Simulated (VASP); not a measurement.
Calculation: PBE GGA, VASP's PBE PAW potentials (set 64) (plane waves; VASP 6.6.1).

A VASP calculation is set up with these files.

File POSCAR:
```
Rb
1
   -1.9199947922     1.9199947922     1.9199947922
    1.9199947922    -1.9199947922     1.9199947922
    1.9199947922     1.9199947922    -1.9199947922
Rb
1
Direct
  0.0000000000   0.0000000000   1.0000000000
```

**INCAR**
```
! general
SYSTEM   =  Rb
PREC     =  Accurate
ENCUT    =  500
LREAL    =  .FALSE.
LASPH    =  .TRUE.   ! aspherical one-centre terms

! electronic loop
EDIFF    =  1E-6
NELM     =  100   ! most electronic steps
ALGO     =  Normal   ! blocked Davidson
LMAXMIX  =  4

! smearing
ISMEAR   =  1   ! Methfessel-Paxton
SIGMA    =  0.1   ! width (eV)

! functional
GGA      =  PE   ! PBE

! ions
IBRION   =  2
NSW      =  40   ! most ionic steps
ISIF     =  3   ! ions, shape and volume
EDIFFG   =  -0.02   ! ionic stop
PSTRESS  =  300

! output
LWAVE    =  .FALSE.
LCHARG   =  .FALSE.
```

KPOINTS:
```
Automatic mesh
0
Gamma
13 13 13
0 0 0
```

POTCAR, in this order: Rb_sv (PBE.64 set). Program: vasp_std.

The run wrote:

**OSZICAR**
```
       N       E                     dE             d eps       ncg     rms          rms(c)
DAV:   1     0.324255334996E+02    0.32426E+02   -0.45017E+03  1344   0.954E+02
DAV:   2     0.149638148783E+01   -0.30929E+02   -0.30594E+02  1720   0.143E+02
DAV:   3     0.912997755529E+00   -0.58338E+00   -0.57090E+00  1832   0.225E+01
DAV:   4     0.903442473813E+00   -0.95553E-02   -0.95645E-02  2000   0.193E+00
DAV:   5     0.903259885042E+00   -0.18259E-03   -0.18262E-03  1856   0.119E-01    0.374E+00
DAV:   6     0.931204270709E+00    0.27944E-01   -0.51825E-02  1440   0.158E+00    0.232E+00
DAV:   7     0.933564230125E+00    0.23600E-02   -0.54994E-02  1992   0.162E+00    0.576E-01
DAV:   8     0.933159055032E+00   -0.40518E-03   -0.41725E-03  1600   0.656E-01    0.644E-02
DAV:   9     0.933214677370E+00    0.55622E-04   -0.18429E-04  1688   0.130E-01    0.343E-02
DAV:  10     0.933218741424E+00    0.40641E-05   -0.19926E-05  1920   0.401E-02    0.431E-03
DAV:  11     0.933218564545E+00   -0.17688E-06   -0.10568E-06  1120   0.929E-03
   1 F= 0.62343774E+01 E0= 0.62343857E+01  d E =0.623438E+01
       N       E                     dE             d eps       ncg     rms          rms(c)
DAV:   1    -0.238994666623E+01   -0.33232E+01   -0.10216E+02  1480   0.810E+01    0.108E+01
DAV:   2     0.132224321166E+01    0.37122E+01   -0.59480E+00  1384   0.193E+01    0.463E+00
DAV:   3     0.205192970341E+01    0.72969E+00   -0.43537E+00  1912   0.137E+01    0.664E-01
DAV:   4     0.202883454225E+01   -0.23095E-01   -0.39313E-02  1480   0.201E+00    0.340E-01
DAV:   5     0.200854082370E+01   -0.20294E-01   -0.17277E-02  1672   0.118E+00    0.256E-01
DAV:   6     0.200557412696E+01   -0.29667E-02   -0.56227E-03  1968   0.714E-01    0.132E-01
DAV:   7     0.200563011991E+01    0.55993E-04   -0.20626E-04  1920   0.837E-02    0.227E-02
DAV:   8     0.200561996774E+01   -0.10152E-04   -0.17465E-05  2088   0.503E-02    0.441E-03
DAV:   9     0.200562002534E+01    0.57605E-07   -0.29718E-07   800   0.695E-03
   2 F= 0.60657251E+01 E0= 0.60659522E+01  d E =-.168652E+00
       N       E                     dE             d eps       ncg     rms          rms(c)
DAV:   1     0.156488768283E+01   -0.44073E+00   -0.42015E+00  1480   0.157E+01    0.214E+00
DAV:   2     0.171359969200E+01    0.14871E+00   -0.33026E-01  1448   0.495E+00    0.102E+00
DAV:   3     0.175186011310E+01    0.38260E-01   -0.20985E-01  1904   0.302E+00    0.211E-01
DAV:   4     0.175145126287E+01   -0.40885E-03   -0.21258E-03  1392   0.455E-01    0.139E-01
DAV:   5     0.175029027963E+01   -0.11610E-02   -0.18241E-03  1904   0.460E-01    0.889E-02
DAV:   6     0.175097172109E+01    0.68144E-03   -0.91158E-04  2016   0.340E-01    0.846E-02
DAV:   7     0.175029104267E+01   -0.68068E-03   -0.95441E-04  1976   0.335E-01    0.226E-03
DAV:   8     0.175029148259E+01    0.43992E-06   -0.15893E-06  1528   0.137E-02
   3 F= 0.60531765E+01 E0= 0.60535028E+01  d E =-.181201E+00
       N       E                     dE             d eps       ncg     rms          rms(c)
DAV:   1     0.173048470048E+01   -0.19806E-01   -0.23901E-02  1520   0.118E+00    0.166E-01
DAV:   2     0.173138604408E+01    0.90134E-03   -0.18414E-03  1408   0.372E-01    0.748E-02
DAV:   3     0.173159718606E+01    0.21114E-03   -0.11136E-03  1896   0.221E-01    0.140E-02
DAV:   4     0.173159508892E+01   -0.20971E-05   -0.10084E-05  1432   0.329E-02    0.954E-03
DAV:   5     0.173159211341E+01   -0.29755E-05   -0.20577E-06  1584   0.150E-02    0.727E-03
DAV:   6     0.173159179838E+01   -0.31503E-06   -0.75889E-08   696   0.312E-03
   4 F= 0.60530977E+01 E0= 0.60533378E+01  d E =-.181280E+00
```

**OUTCAR**
```
------------------------ aborting loop because EDIFF is reached ----------------------------------------
  FORCE on cell =-STRESS in cart. coord.  units (eV):
  Direction    XX          YY          ZZ          XY          YZ          ZX
  --------------------------------------------------------------------------------------
  Total        4.3237464      4.3237464      4.3237464      0.0000000      0.0000000      0.0000000
  in kB      300.1555321    300.1555321    300.1555321      0.0000000      0.0000000      0.0000000
  external PRESSURE =       0.1555321 kB  Pullay stress =     300.0000000 kB
  volume of cell :       23.08
      direct lattice vectors                 reciprocal lattice vectors
    -1.793583016  1.793583016  1.793583016     0.000000000  0.278771596  0.278771596
     1.793583016 -1.793583016  1.793583016     0.278771596  0.000000000  0.278771596
     1.793583016  1.793583016 -1.793583016     0.278771596  0.278771596  0.000000000
 POSITION                                       TOTAL-FORCE (eV/Angst)
 -----------------------------------------------------------------------------------
      0.00000      0.00000      0.00000        -0.000000     -0.000000     -0.000000
 -----------------------------------------------------------------------------------
    total drift:                                0.000000      0.000000      0.000000
  FREE ENERGIE OF THE ION-ELECTRON SYSTEM (eV)
  ---------------------------------------------------
  free  energy   TOTEN  =         1.7315917984 eV

  energy  without entropy=        1.7323121921  energy(sigma->0) =        1.73183193
  enthalpy is  TOTEN    =         6.0530977165 eV   P V=        4.3215059181

 reached required accuracy - stopping structural energy minimisation
```
(Selected blocks of OUTCAR.)

### CONTCAR
```
Rb
   1.00000000000000
    -1.7935830160498727    1.7935830160498727    1.7935830160498727
     1.7935830160498727   -1.7935830160498727    1.7935830160498727
     1.7935830160498727    1.7935830160498727   -1.7935830160498727
  Rb
     1
Direct
     0.0000000000000000    0.0000000000000000    0.0000000000000000
```

Energy and stress use the plane-wave basis of the starting cell.

The compound is Rb in the bcc structure. This run relaxes it under an external pressure of 30 GPa, where bcc is hypothetical: real rubidium turns to other structures at lower pressures. Symmetry was kept, so distortions that lower it aren't found.
